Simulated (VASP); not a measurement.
Output of a VASP run:

File OSZICAR:
```
       N       E                     dE             d eps       ncg     rms          rms(c)
DAV:   1     0.154092046165E+03    0.15409E+03   -0.69877E+03   480   0.127E+03
DAV:   2     0.443267569098E+02   -0.10977E+03   -0.99603E+02   684   0.340E+02
DAV:   3     0.353335000990E+02   -0.89933E+01   -0.88583E+01   668   0.900E+01
DAV:   4     0.350267752752E+02   -0.30672E+00   -0.30581E+00   656   0.199E+01
DAV:   5     0.350083827865E+02   -0.18392E-01   -0.18386E-01   724   0.406E+00    0.959E+01
DAV:   6     0.210688661929E+02   -0.13940E+02   -0.41562E+01   544   0.759E+01    0.209E+01
DAV:   7     0.205789135373E+02   -0.48995E+00   -0.21867E+00   800   0.149E+01    0.172E+01
DAV:   8     0.206097191282E+02    0.30806E-01   -0.70920E-02   584   0.314E+00    0.105E+01
DAV:   9     0.206690893409E+02    0.59370E-01   -0.65991E+02   480   0.158E+04    0.197E+00
DAV:  10     0.206697749583E+02    0.68562E-03   -0.45584E-01   480   0.904E+00    0.241E+00
DAV:  11     0.206656290758E+02   -0.41459E-02   -0.16414E-02   560   0.170E+00    0.181E+00
DAV:  12     0.205772823530E+02   -0.88347E-01   -0.44667E-02   520   0.271E+00    0.462E-01
DAV:  13     0.205722050265E+02   -0.50773E-02   -0.42671E-03   608   0.869E-01    0.348E-01
DAV:  14     0.205693411449E+02   -0.28639E-02   -0.24889E-03   568   0.612E-01    0.998E-02
DAV:  15     0.205685656345E+02   -0.77551E-03   -0.47656E-04   544   0.291E-01    0.544E-02
DAV:  16     0.205684602432E+02   -0.10539E-03   -0.31146E-05   624   0.785E-02    0.478E-02
DAV:  17     0.205683717537E+02   -0.88489E-04   -0.38608E-05   560   0.709E-02    0.280E-02
DAV:  18     0.205683495573E+02   -0.22196E-04   -0.32428E-05   672   0.758E-02    0.112E-02
DAV:  19     0.205683562084E+02    0.66511E-05   -0.15166E-05   556   0.569E-02    0.378E-03
DAV:  20     0.205683540185E+02   -0.21900E-05   -0.38361E-06   548   0.311E-02    0.210E-03
DAV:  21     0.205683536711E+02   -0.34739E-06   -0.49629E-07   584   0.107E-02    0.151E-03
DAV:  22     0.205683535080E+02   -0.16313E-06   -0.42269E-07   576   0.871E-03    0.107E-03
DAV:  23     0.205683537874E+02    0.27940E-06   -0.10311E-07   384   0.497E-03    0.319E-04
DAV:  24     0.205683537340E+02   -0.53315E-07   -0.13377E-08   316   0.150E-03
   1 F= 0.20568354E+02 E0= 0.20568354E+02  d E =-.591760E-11
```

**OUTCAR**
```
------------------------ aborting loop because EDIFF is reached ----------------------------------------
  FORCE on cell =-STRESS in cart. coord.  units (eV):
  Direction    XX          YY          ZZ          XY          YZ          ZX
  --------------------------------------------------------------------------------------
  Total       -0.0016146     -0.0016146     -0.0016146      0.0000000      0.0000000      0.0000000
  in kB       -0.0344685     -0.0344685     -0.0344685      0.0000000      0.0000000      0.0000000
  external PRESSURE =      -0.0344685 kB  Pullay stress =       0.0000000 kB
  volume of cell :       75.05
      direct lattice vectors                 reciprocal lattice vectors
     0.000000000  3.347928237  3.347928237    -0.149346092  0.149346092  0.149346092
     3.347928237  0.000000000  3.347928237     0.149346092 -0.149346092  0.149346092
     3.347928237  3.347928237  0.000000000     0.149346092  0.149346092 -0.149346092
 POSITION                                       TOTAL-FORCE (eV/Angst)
 -----------------------------------------------------------------------------------
      0.00000      0.00000      0.00000         0.000000     -0.000000      0.000000
      3.34793      3.34793      3.34793        -0.000000      0.000000     -0.000000
 -----------------------------------------------------------------------------------
    total drift:                                0.000000      0.000000      0.000000
  FREE ENERGIE OF THE ION-ELECTRON SYSTEM (eV)
  ---------------------------------------------------
  free  energy   TOTEN  =        20.5683537340 eV

  energy  without entropy=       20.5683537341  energy(sigma->0) =       20.56835373
```
(Selected blocks of OUTCAR.)

**POSCAR**
```
SrTe
1
    0.0000000000     3.3479282371     3.3479282371
    3.3479282371     0.0000000000     3.3479282371
    3.3479282371     3.3479282371     0.0000000000
Sr Te
1 1
Direct
  0.0000000000   0.0000000000   0.0000000000
  0.5000000000   0.5000000000   0.5000000000
```

Q: Reconstruct the remaining input files.

A: Several could match; the one computed here: the input of the run itself, revTPSS meta-GGA, plane waves, VASP's PBE PAW potentials (set 64).

KPOINTS:
```
Automatic mesh
0
Gamma
7 7 7
0 0 0
```

### INCAR
```
ALGO=Normal
EDIFF=1E-7
ENCUT=520
ISIF=2
ISMEAR=0
LASPH=.TRUE.
LCHARG=.FALSE.
LMAXMIX=4
LMIXTAU=.TRUE.
LREAL=.FALSE.
LWAVE=.FALSE.
METAGGA=RTPSS
NELM=100
PREC=Accurate
SIGMA=0.05
SYSTEM=SrTe
```

POTCAR, in this order: Sr_sv Te (PBE.64 set). Program: vasp_std.

The compound is SrTe in the rock salt structure. It was relaxed first.
